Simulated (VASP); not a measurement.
These are r2SCAN meta-GGA, VASP's PBE PAW potentials (set 64) (plane waves; VASP) values and carry that method's errors. For the first row: Settings: 400 eV cut-off, 7×7×8 Γ-centred mesh, tetrahedra with Blöchl corrections, potentials Ti_sv Si.

| system | energy (eV/atom) |
|---|---|
| Ti3Si (space group P6_3/mmc) | -12.3832 |
| Ti (hcp) | -12.9420 |
| Si (diamond) | -8.7749 |

The references are the elements' solids at the same level; no temperature or zero-point terms are added. The Ti3Si cell is a hypothetical hexagonal one (Ni3Sn type); the known Ti3Si phase is tetragonal (Ti3P type).

### Question
What is the formation energy per atom of this hexagonal Ti3Si?

### Answer
The references average (6×(-12.9420) + 2×(-8.7749))/8 = -11.9002 eV, so the formation energy is -12.3832 − (-11.9002) = -0.483 eV/atom.
